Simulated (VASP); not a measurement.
Computed with PBE GGA, VASP's PBE PAW potentials (set 64) (plane waves; VASP 6.6.1).

The input files of a VASP run:

INCAR:
```
SYSTEM = W(100) slab
PREC = Normal; ENCUT = 400; LREAL = .False.
LASPH = .True.
EDIFF = 1E-6; NELM = 100; NELMIN = 4
ALGO = Normal; LMAXMIX = 6
ISMEAR = 1; SIGMA = 0.1
GGA = PE
LWAVE = .False.; LCHARG = .False.; LORBIT = 11
LVHAR = .True.
DIPOL = 0.5 0.5 0.5
LDIPOL = .True.; IDIPOL = 3
```

### KPOINTS
```
K-points
0
G
  9 9 1
0 0 0
```

### POSCAR
```
W(100) slab
62.129840
  0.0512987015   0.0000000000   0.0000000000
  0.0000000000   0.0512987015   0.0000000000
  0.0000000000   0.0000000000   0.5000000024
W
10
direct
  0.5000000000   0.0000000000   0.2748535986
  0.0000000000   0.5000000000   0.3200685105
  0.5000000000   1.0000000000   0.3724004399
  0.0000000000   0.5000000000   0.4233362741
  0.5000000000   0.0000000000   0.4746171868
  0.0000000000   0.5000000000   0.5253828132
  0.5000000000   1.0000000000   0.5766637259
  0.0000000000   0.5000000000   0.6275995601
  0.5000000000   0.0000000000   0.6799314895
  0.0000000000   0.5000000000   0.7251464014
```

POTCAR, in this order: W_sv (PBE.64 set). Program: vasp_std. Read from the step before: WAVECAR.

What VASP printed:

OUTCAR:
```
 ion  position               nearest neighbor table
   1  0.500  0.000  0.275-   2 2.66   2 2.66   2 2.66   2 2.66   3 3.03
   2  0.000  0.500  0.320-   1 2.66   1 2.66   1 2.66   1 2.66   3 2.78   3 2.78   3 2.78   3 2.78
                             4 3.21
   3  0.500  0.000  0.372-   4 2.75   4 2.75   4 2.75   4 2.75   2 2.78   2 2.78   2 2.78   2 2.78
                             1 3.03   5 3.18
   4  0.000  0.500  0.423-   3 2.75   3 2.75   3 2.75   3 2.75   5 2.76   5 2.76   5 2.76   5 2.76
                             6 3.17   2 3.21
   5  0.500  0.000  0.475-   6 2.75   6 2.75   6 2.75   6 2.75   4 2.76   4 2.76   4 2.76   4 2.76
                             7 3.17   3 3.18
   6  0.000  0.500  0.525-   5 2.75   5 2.75   5 2.75   5 2.75   7 2.76   7 2.76   7 2.76   7 2.76
                             4 3.17   8 3.18
   7  0.500  0.000  0.577-   8 2.75   8 2.75   8 2.75   8 2.75   6 2.76   6 2.76   6 2.76   6 2.76
                             5 3.17   9 3.21
   8  0.000  0.500  0.628-   7 2.75   7 2.75   7 2.75   7 2.75   9 2.78   9 2.78   9 2.78   9 2.78
                            10 3.03   6 3.18
   9  0.500  0.000  0.680-  10 2.66  10 2.66  10 2.66  10 2.66   8 2.78   8 2.78   8 2.78   8 2.78
                             7 3.21
  10  0.000  0.500  0.725-   9 2.66   9 2.66   9 2.66   9 2.66   8 3.03
  LATTYP: Found a simple tetragonal cell.
 ALAT       =     3.1871801192
 C/A-ratio  =     9.7468354430
 Subroutine PRICEL returns:
 Original cell was already a primitive cell.
 Subroutine GETGRP returns: Found 16 space group operations
The static configuration has the point symmetry D_2d.
 The point group associated with its full space group is D_4h.
The dynamic configuration has the point symmetry D_2d.
 Subroutine INISYM returns: Found 16 space group operations
 Subroutine IBZKPT returns following result:
 Found     15 irreducible k-points:

 Following reciprocal coordinates:
            Coordinates               Weight
  0.000000  0.000000  0.000000      1.000000
  0.111111  0.000000  0.000000      4.000000
  0.222222  0.000000  0.000000      4.000000
  0.333333  0.000000  0.000000      4.000000
  0.444444  0.000000  0.000000      4.000000
  0.111111  0.111111  0.000000      4.000000
  0.222222  0.111111  0.000000      8.000000
  0.333333  0.111111  0.000000      8.000000
  0.444444  0.111111  0.000000      8.000000
  0.222222  0.222222  0.000000      4.000000
  0.333333  0.222222  0.000000      8.000000
  0.444444  0.222222  0.000000      8.000000
  0.333333  0.333333  0.000000      4.000000
  0.444444  0.333333  0.000000      8.000000
  0.444444  0.444444  0.000000      4.000000
   k-points           NKPTS =     15   k-points in BZ     NKDIM =     15   number of bands    NBANDS=     84
   number of dos      NEDOS =    301   number of ions     NIONS =     10
   total plane-waves  NPLWV =  40960
   dimension x,y,z NGX =    16 NGY =   16 NGZ =  160
   dimension x,y,z NGXF=    32 NGYF=   32 NGZF=  320
   ions per type =              10
   PREC   = normal    normal or accurate (medium, high low for compatibility)
   ISTART =      1    job   : 0-new  1-cont  2-samecut
   ICHARG =      0    charge: 1-file 2-atom 10-const
   ISPIN  =      1    spin polarized calculation?
   LNONCOLLINEAR =      F non collinear calculations
   LSORBIT =      F    spin-orbit coupling
   INIWAV =      1    electr: 0-lowe 1-rand  2-diag
   ENCUT  =  400.0 eV  29.40 Ry    5.42 a.u.   5.20  5.20 50.66*2*pi/ulx,y,z
   NELM   =    100;   NELMIN=  4; NELMDL=  0     # of ELM steps
   EDIFF  = 0.1E-05   stopping-criterion for ELM
   LREAL  =      F    real-space projection
   NLSPLINE    = F    spline interpolate recip. space projectors
   LMAXMIX     =    6 max onsite mixed and CHGCAR
   VOSKOWN=      0    Vosko Wilk Nusair interpolation
   EDIFFG = 0.1E-04   stopping-criterion for IOM
   NSW    =      0    number of steps for IOM
   NBLOCK =      1;   KBLOCK =      1    inner block; outer block
   IBRION =     -1    ionic relax: 0-MD 1-quasi-New 2-CG
   NFREE  =      0    steps in history (QN), initial steepest desc. (CG)
   ISIF   =      2    stress and relaxation
...
```

OSZICAR:
```
       N       E                     dE             d eps       ncg     rms          rms(c)
DAV:   1    -0.124452018904E+03   -0.12445E+03   -0.33465E-03  3344   0.485E-01    0.109E-01
DAV:   2    -0.124456301310E+03   -0.42824E-02   -0.26755E-02  3484   0.144E+00    0.248E-01
DAV:   3    -0.124451413856E+03    0.48875E-02   -0.17407E-02  3680   0.105E+00    0.101E-01
DAV:   4    -0.124450999599E+03    0.41426E-03   -0.15655E-03  3324   0.255E-01    0.194E-02
DAV:   5    -0.124451004741E+03   -0.51422E-05   -0.87164E-05  3064   0.320E-02    0.596E-03
DAV:   6    -0.124451004507E+03    0.23440E-06   -0.92388E-06  2736   0.140E-02
   1 F= -.12445100E+03 E0= -.12445316E+03  d E =0.647032E-02
```

File OUTCAR:
```
------------------------ aborting loop because EDIFF is reached ----------------------------------------
  FORCE on cell =-STRESS in cart. coord.  units (eV):
  Direction    XX          YY          ZZ          XY          YZ          ZX
  --------------------------------------------------------------------------------------
  Total       -3.1981407     -3.1981407     -0.1380451      0.0000000      0.0000000      0.0000000
  in kB      -16.2377068    -16.2377068     -0.7008872      0.0000000      0.0000000      0.0000000
  external PRESSURE =     -11.0587669 kB  Pullay stress =       0.0000000 kB
  volume of cell :      315.56
      direct lattice vectors                 reciprocal lattice vectors
     3.187180119  0.000000000  0.000000000     0.313756977  0.000000000  0.000000000
     0.000000000  3.187180119  0.000000000     0.000000000  0.313756977  0.000000000
     0.000000000  0.000000000 31.064920149     0.000000000  0.000000000  0.032190651
 POSITION                                       TOTAL-FORCE (eV/Angst)
 -----------------------------------------------------------------------------------
      1.59359      0.00000      8.53831         0.000000     -0.000000      0.012818
      0.00000      1.59359      9.94290        -0.000000     -0.000000     -0.015060
      1.59359      0.00000     11.56859        -0.000000     -0.000000      0.001616
      0.00000      1.59359     13.15091        -0.000000      0.000000     -0.002250
      1.59359      0.00000     14.74395         0.000000      0.000000     -0.009240
      0.00000      1.59359     16.32098        -0.000000     -0.000000      0.009240
      1.59359      0.00000     17.91401        -0.000000     -0.000000      0.002250
      0.00000      1.59359     19.49633        -0.000000     -0.000000     -0.001616
      1.59359      0.00000     21.12202        -0.000000     -0.000000      0.015060
      0.00000      1.59359     22.52662        -0.000000     -0.000000     -0.012818
 -----------------------------------------------------------------------------------
    total drift:                                0.000000      0.000000     -0.000000
  FREE ENERGIE OF THE ION-ELECTRON SYSTEM (eV)
  ---------------------------------------------------
  free  energy   TOTEN  =      -124.4510045069 eV

  energy  without entropy=     -124.4574748297  energy(sigma->0) =     -124.45316128

 total charge

# of ion       s       p       d       tot
------------------------------------------
    1        2.411   6.162   3.414  11.988
    2        2.419   6.320   3.398  12.137
    3        2.397   6.323   3.324  12.044
    4        2.396   6.333   3.330  12.058
    5        2.399   6.335   3.321  12.055
    6        2.399   6.335   3.321  12.055
    7        2.396   6.333   3.330  12.058
    8        2.397   6.323   3.324  12.044
    9        2.419   6.320   3.398  12.137
   10        2.411   6.162   3.414  11.988
--------------------------------------------------
tot         24.045  62.947  33.573 120.565
```
(Selected blocks of OUTCAR.)

The cell is a thin slab with vacuum, built from W (bcc): (100) face.
